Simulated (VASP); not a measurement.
Method: optB86b-vdW, VASP's PBE PAW potentials (set 64) (plane waves; VASP).

The input files of a VASP run:

File POSCAR:
```
VN
1.0
  0.0000000000   2.0500015103   2.0500015103
  2.0500015103   0.0000000000   2.0500015103
  2.0500015103   2.0500015103   0.0000000000
V N
1 1
Cartesian
  0.0000000000   0.0000000000   0.0000000000
  2.0500015103   2.0500015103   2.0500015103
```

**KPOINTS**
```
k-points along high-symmetry lines
15
Line-mode
Reciprocal
  0.000000   0.000000   0.000000 ! GAMMA
  0.500000   0.000000   0.500000 ! X

  0.500000   0.000000   0.500000 ! X
  0.625000   0.250000   0.625000 ! U

  0.375000   0.375000   0.750000 ! K
  0.000000   0.000000   0.000000 ! GAMMA

  0.000000   0.000000   0.000000 ! GAMMA
  0.500000   0.500000   0.500000 ! L

  0.500000   0.500000   0.500000 ! L
  0.500000   0.250000   0.750000 ! W

  0.500000   0.250000   0.750000 ! W
  0.500000   0.000000   0.500000 ! X
```

### INCAR
```
SIGMA  =  0.05   # width (eV)
NELM  =  100
LASPH  =  .TRUE.   # aspherical one-centre terms
LCHARG  =  .FALSE.
ISMEAR  =  0   # Gaussian
LWAVE  =  .FALSE.
ICHARG  =  11
GGA  =  MK
LORBIT  =  11   # lm-projected
PARAM2  =  1.0
PREC  =  Accurate
ENCUT  =  520
AGGAC  =  0.0
LREAL  =  .FALSE.
PARAM1  =  0.1234
EDIFF  =  1E-7   # SCF stop (eV)
LMAXMIX  =  4
ALGO  =  Normal   # blocked Davidson
SYSTEM  =  VN
LUSE_VDW  =  .TRUE.
```

POTCAR, in this order: V_sv N (PBE.64 set). Program: vasp_std. Read from the step before: CHGCAR.

What VASP printed:

**OSZICAR**
```
       N       E                     dE             d eps       ncg     rms          rms(c)
DAV:   1     0.144282345609E+03    0.14428E+03   -0.10431E+04  2340   0.161E+03
DAV:   2    -0.798971975150E+01   -0.15227E+03   -0.14653E+03  2550   0.414E+02
DAV:   3    -0.133304527208E+02   -0.53407E+01   -0.52538E+01  2484   0.801E+01
DAV:   4    -0.133952201819E+02   -0.64767E-01   -0.64448E-01  2490   0.854E+00
DAV:   5    -0.133960893449E+02   -0.86916E-03   -0.86915E-03  2509   0.871E-01
DAV:   6    -0.133961016061E+02   -0.12261E-04   -0.12261E-04  2531   0.102E-01
DAV:   7    -0.133961019342E+02   -0.32809E-06   -0.32997E-06  2441   0.141E-02
DAV:   8    -0.133961019432E+02   -0.90299E-08   -0.94663E-08  1517   0.211E-03
   1 F= -.13396102E+02 E0= -.13394585E+02  d E =-.303403E-02
```

File OUTCAR:
```
 val. band max:       11.5558183295   @ k =   0.2500   0.2500   0.2500

 cond. band min:      11.5879645052   @ k =   0.1071   0.0000   0.1071



 k-point     1 :       0.0000    0.0000    0.0000
  band No.  band energies     occupation
      1     -53.1620      2.00000
      2     -26.9020      2.00000
      3     -26.9020      2.00000
      4     -26.9020      2.00000
      5      -5.9301      2.00000
      6       9.8355      2.00000
      7       9.8355      2.00000
      8       9.8355      2.00000
      9      10.5060      2.00000
     10      10.5060      2.00000
     11      10.5060      2.00000
     12      11.6120      0.45783
     13      11.6121      0.45777

 k-point     2 :       0.0357    0.0000    0.0357
  band No.  band energies     occupation
      1     -53.1607      2.00000
      2     -26.9085      2.00000
      3     -26.9041      2.00000
      4     -26.9041      2.00000
      5      -5.8945      2.00000
      6       9.4188      2.00000
      7       9.6443      2.00000
      8       9.6443      2.00000
      9      10.4703      2.00000
     10      10.7300      2.00000
     11      10.7300      2.00000
     12      11.6237      0.28426
     13      11.9952      0.00000

 k-point     3 :       0.0714    0.0000    0.0714
  band No.  band energies     occupation
      1     -53.1568      2.00000
      2     -26.9273      2.00000
      3     -26.9106      2.00000
      4     -26.9106      2.00000
      5      -5.7898      2.00000
      6       8.6273      2.00000
      7       9.3282      2.00000
      8       9.3282      2.00000
      9      10.3662      2.00000
     10      11.1414      2.00000
     11      11.1414      2.00000
     12      11.6580      0.04109
     13      12.6853      0.00000

 k-point     4 :       0.1071    0.0000    0.1071
  band No.  band energies     occupation
      1     -53.1505      2.00000
      2     -26.9571      2.00000
      3     -26.9209      2.00000
      4     -26.9209      2.00000
...
```

The density is held fixed in this step, so its total energy and stress have no physical meaning.

The compound is VN in the rock salt structure, which distorts at low temperature. It was relaxed first. The run is not spin-polarised, so no magnetic state was tried. VASP warned that the highest band is occupied, so more bands are needed.
